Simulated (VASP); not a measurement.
# In3GaAs4 (an interface model) in VASP: further runs, part 2 of 2

VASP 6.6.1. The steps go on from the part before.

## Step 3: Single point, PBEsol

File INCAR:

```
SYSTEM = In3GaAs4
PREC     = Accurate       ! precision mode
ENCUT    = 400            ! plane-wave cutoff, eV
EDIFF    = 1E-6           ! SCF threshold, eV
ISMEAR   = -1             ! smearing method
SIGMA    = 0.05           ! smearing width, eV
LREAL    = .False.        ! projectors in reciprocal space
LASPH    = .True.         ! aspherical terms in the spheres
NELM     = 120            ! most SCF steps
ALGO     = Normal         ! electronic algorithm
ISIF     = 2              ! what is computed and relaxed
LWAVE    = .False.        ! write WAVECAR
LCHARG   = .False.        ! write CHGCAR
GGA      = PS             ! functional
NBANDS   = 46             ! bands
GGA_COMPAT= .False.
```

File KPOINTS:

```
Automatic mesh
0
Gamma
  4 4 1
  0 0 0
```

File POSCAR:

```
In3GaAs4
1.0
    3.0436690000      3.0436690000      0.0000000000
   -3.0436690000      3.0436690000      0.0000000000
    0.0000000000      0.0000000000     11.8007550000
Ga In As
1 3 4
Direct
    0.9897860000      0.9985070000      0.9977450000
    0.0076820000      0.0047140000      0.4795550000
    0.4958850000      0.5146180000      0.2272210000
    0.5059850000      0.5064100000      0.7426990000
    0.4977400000      0.9792310000      0.1193090000
    0.4903250000      0.9933560000      0.6155880000
    0.9948480000      0.4994950000      0.3603960000
    0.9952680000      0.4782180000      0.8686380000
```

Potentials or basis: VASP PAW PBE potentials, release 64 (Ga_d, In_d, As).

The run is started by

```console
$ cat potpaw_PBE.64/Ga_d/POTCAR potpaw_PBE.64/In_d/POTCAR potpaw_PBE.64/As/POTCAR > POTCAR
$ mpirun -np 1 vasp_std > vasp.out
```

OUTCAR:

```text
SYSTEM = In3GaAs4
   PREC = Accurate
   ENCUT = 400
   EDIFF = 1E-6
   ISMEAR = -1
   LREAL = .False.
   LASPH = .True.
   NELM = 120
   ISIF = 2
   GGA = PS

 ion  position               nearest neighbor table
   1  0.990  0.999  0.998-   5 2.56   8 2.57   5 2.62   8 2.71
   2  0.008  0.005  0.480-   7 2.55   7 2.59   6 2.63   6 2.75
   3  0.496  0.515  0.227-   5 2.37   5 2.63   7 2.66   7 2.67
   4  0.506  0.506  0.743-   6 2.58   8 2.58   8 2.66   6 2.67
   5  0.498  0.979  0.119-   3 2.37   1 2.56   1 2.62   3 2.63
   6  0.490  0.993  0.616-   4 2.58   2 2.63   4 2.67   2 2.75
   7  0.995  0.499  0.360-   2 2.55   2 2.59   3 2.66   3 2.67
   8  0.995  0.478  0.869-   1 2.57   4 2.58   4 2.66   1 2.71

  LATTYP: Found a simple tetragonal cell.
 ALAT       =     4.3043979792
 C/A-ratio  =     2.7415576016

  Lattice vectors:

 A1 = (   3.0436690000,   3.0436690000,   0.0000000000)
 A2 = (  -3.0436690000,   3.0436690000,   0.0000000000)
 A3 = (   0.0000000000,   0.0000000000,  11.8007550000)

Analysis of symmetry for initial positions (statically):
=====================================================================
 Subroutine PRICEL returns:
 Original cell was already a primitive cell.

 Routine SETGRP: Setting up the symmetry group for a
 simple tetragonal supercell.

 Subroutine GETGRP returns: Found  1 space group operations
 (whereof  1 operations were pure point group operations)
 out of a pool of 16 trial point group operations.

The static configuration has the point symmetry C_1 .

Analysis of symmetry for dynamics (positions and initial velocities):
=====================================================================
 Subroutine PRICEL returns:
 Original cell was already a primitive cell.

 Routine SETGRP: Setting up the symmetry group for a
 simple tetragonal supercell.

 Subroutine GETGRP returns: Found  1 space group operations
 (whereof  1 operations were pure point group operations)
 out of a pool of 16 trial point group operations.

The dynamic configuration has the point symmetry C_1 .

 Subroutine INISYM returns: Found  1 space group operations
 (whereof  1 operations are pure point group operations),
 and found     1 'primitive' translations

----------------------------------------------------------------------------------------

                                     Primitive cell

  volume of cell :     218.6425

  direct lattice vectors                    reciprocal lattice vectors
     3.043669000  3.043669000  0.000000000     0.164275419  0.164275419  0.000000000
    -3.043669000  3.043669000  0.000000000    -0.164275419  0.164275419  0.000000000
     0.000000000  0.000000000 11.800755000     0.000000000  0.000000000  0.084740341

  length of vectors
     4.304397979  4.304397979 11.800755000     0.232320525  0.232320525  0.084740341

  position of ions in fractional coordinates (direct lattice)
     0.989786000  0.998507000  0.997745000
     0.007682000  0.004714000  0.479555000
     0.495885000  0.514618000  0.227221000
     0.505985000  0.506410000  0.742699000
     0.497740000  0.979231000  0.119309000
     0.490325000  0.993356000  0.615588000
     0.994848000  0.499495000  0.360396000
[... 44 lines left out ...]
  0.500000  0.000000  0.000000      1.000000
  0.000000  0.500000  0.000000      1.000000
  0.250000  0.250000  0.000000      2.000000
 -0.250000  0.250000  0.000000      2.000000
  0.500000  0.250000  0.000000      2.000000
 -0.250000  0.500000  0.000000      2.000000
  0.500000  0.500000  0.000000      1.000000
   k-points           NKPTS =     10   k-points in BZ     NKDIM =     10   number of bands    NBANDS=     46
   number of dos      NEDOS =    301   number of ions     NIONS =      8
   total plane-waves  NPLWV =  62720
   dimension x,y,z NGX =    28 NGY =   28 NGZ =   80
   dimension x,y,z NGXF=    56 NGYF=   56 NGZF=  160
   ions per type =               1   3   4
   NGX,Y,Z   is equivalent  to a cutoff of  10.81, 10.81, 11.27 a.u.
   NGXF,Y,Z  is equivalent  to a cutoff of  21.63, 21.63, 22.54 a.u.
 SYSTEM =  In3GaAs4
   PREC   = accura    normal or accurate (medium, high low for compatibility)
   ISTART =      0    job   : 0-new  1-cont  2-samecut
   ICHARG =      2    charge: 1-file 2-atom 10-const
   ISPIN  =      1    spin polarized calculation?
   LNONCOLLINEAR =      F non collinear calculations
   LSORBIT =      F    spin-orbit coupling
   LASPH  =      T    aspherical Exc in radial PAW
   ENCUT  =  400.0 eV  29.40 Ry    5.42 a.u.   7.02  7.02 19.24*2*pi/ulx,y,z
   NELM   =    120;   NELMIN=  2; NELMDL= -5     # of ELM steps
   EDIFF  = 0.1E-05   stopping-criterion for ELM
   LREAL  =      F    real-space projection
   EDIFFG = 0.1E-04   stopping-criterion for IOM
   NSW    =      0    number of steps for IOM
   IBRION =     -1    ionic relax: 0-MD 1-quasi-New 2-CG
   NFREE  =      0    steps in history (QN), initial steepest desc. (CG)
   ISIF   =      2    stress and relaxation
   ISYM   =      2    0-nonsym 1-usesym 2-fastsym
   POTIM  = 0.5000    time-step for ionic-motion
   TEBEG  =    0.0;   TEEND  =   0.0 temperature during run
   PSTRESS=    0.0 pullay stress
   NELECT =      72.0000    total number of electrons
   NUPDOWN=      -1.0000    fix difference up-down
   EMIN   =  10.00;   EMAX   =-10.00  energy-range for DOS
   EFERMI =   0.00;   METHOD = LEGACY
   ISMEAR =    -1;   SIGMA  =   0.05  broadening in eV -4-tet -1-fermi 0-gaus
   EFERMI_NEDOS =   21; number of points for ismear=-14 and -15
   IALGO  =     38    algorithm
   IMIX   =      4    mixing-type and parameters
     AMIX     =   0.40;   BMIX     =  1.00
     AMIX_MAG =   1.60;   BMIX_MAG =  1.00
  volume/ion in A,a.u.               =      27.33       184.43
  Fermi-wavevector in a.u.,A,eV,Ry     =   1.130509  2.136353 17.388942  1.278051
  Thomas-Fermi vector in A             =   2.267206
   LORBIT       =      0    0 simple, 1 ext, 2 COOP (PROOUT), +10 PAW based schemes
   GGA     = PS    functional components
   LHFCALC =     F    Hartree Fock is set to
   AEXX    =    0.0000 exact exchange contribution
   IVDW    =     0    specifies the selected vdW correction
   LEPSILON=     F    determine dielectric tensor
   LRPA    =     F    only Hartree local field effects (RPA)
 non-spin polarized calculation
  energy-cutoff  :      400.00
  volume of cell :      218.64
 maximum number of plane-waves:      3996
   NGX = 15   NGY = 15   NGZ = 39

 number of electron      71.9999997 magnetization

 Free energy of the ion-electron system (eV)
  ---------------------------------------------------
  ext. energy  EPLUGINS =         0.00000000
  ---------------------------------------------------
  free energy    TOTEN  =       -33.64086331 eV

  energy without entropy =      -33.63339139  energy(sigma->0) =      -33.63712735

 E-fermi :   4.0575     XC(G=0):  -9.2346

 val. band max:        4.0021121222   @ k =   0.0000   0.0000   0.0000
 cond. band min:       4.1115726529   @ k =   0.0000   0.0000   0.0000
 fundamental gap:      0.1094605307
 Fermi energy:         4.0575248914

 k-point     1 :       0.0000    0.0000    0.0000
  band No.  band energies     occupation
      1     -10.8690      2.00000
      2     -10.7691      2.00000
      3     -10.7663      2.00000
      4     -10.7538      2.00000
      5     -10.7376      2.00000
      6     -10.7153      2.00000
[... 479 lines left out ...]
     45       9.0051      0.00000
     46       9.1707      0.00000

------------------------ aborting loop because EDIFF is reached ----------------------------------------

  FORCE on cell =-STRESS in cart. coord.  units (eV):
  Direction    XX          YY          ZZ          XY          YZ          ZX
  --------------------------------------------------------------------------------------
  -------------------------------------------------------------------------------------
  Total        0.4570447      0.4406263      0.0779421     -2.5732519     -1.5851494      2.7683854
  in kB        3.3491503      3.2288385      0.5711475    -18.8563773    -11.6157203     20.2862838
  external PRESSURE =       2.3830454 kB  Pullay stress =       0.0000000 kB

 VOLUME and BASIS-vectors are now :
 -----------------------------------------------------------------------------
  energy-cutoff  :      400.00
  volume of cell :      218.64
      direct lattice vectors                 reciprocal lattice vectors
     3.043669000  3.043669000  0.000000000     0.164275419  0.164275419  0.000000000
    -3.043669000  3.043669000  0.000000000    -0.164275419  0.164275419  0.000000000
     0.000000000  0.000000000 11.800755000     0.000000000  0.000000000  0.084740341

 POSITION                                       TOTAL-FORCE (eV/Angst)
 -----------------------------------------------------------------------------------
     -0.02654      6.05171     11.77414         0.374785     -0.165743     -0.497076
      0.00903      0.03773      5.65911        -0.099359     -0.425083      0.821325
     -0.05702      3.07564      2.68138         1.386399     -1.425479      1.748567
     -0.00129      3.08140      8.76441         0.068339     -0.553342     -0.098135
     -1.46550      4.49541      1.40794        -1.612491      1.387053     -2.188154
     -1.53106      4.51583      7.26440         0.013553      0.581079     -0.361406
      1.50769      4.54829      4.25294        -0.091833      0.135929     -0.602948
      1.57373      4.48480     10.25058        -0.039393      0.465586      1.177827
 -----------------------------------------------------------------------------------
    total drift:                               -0.000459     -0.001285     -0.001115

  FREE ENERGIE OF THE ION-ELECTRON SYSTEM (eV)
  ---------------------------------------------------
  free  energy   TOTEN  =       -33.6408633075 eV

  energy  without entropy=      -33.6333913862  energy(sigma->0) =      -33.63712735
```

Wall time 38 s (1 thread of Intel Xeon Platinum 8559C (Emerald Rapids), shared host); peak memory 0.27 GiB.

Results:

```
Free energy            : -33.6409 eV
Pressure               : 0.2 GPa
Largest force          : 3.052 eV/Å
Band gap on the k mesh : 0.11 eV, direct
```

Forces in eV/Å, atoms in the order of the input:
```
Ga   0.375 -0.166 -0.497
In  -0.099 -0.425  0.821
In   1.386 -1.425  1.749
In   0.068 -0.553 -0.098
As  -1.612  1.387 -2.188
As   0.014  0.581 -0.361
As  -0.092  0.136 -0.603
As  -0.039  0.466  1.178
```

Caveat: the k points lie up to 0.53 Å⁻¹ apart; the PAW data sets were made with another functional, which shifts forces and pressure a little; spin-orbit coupling is left out, which moves the levels of the heavy elements.
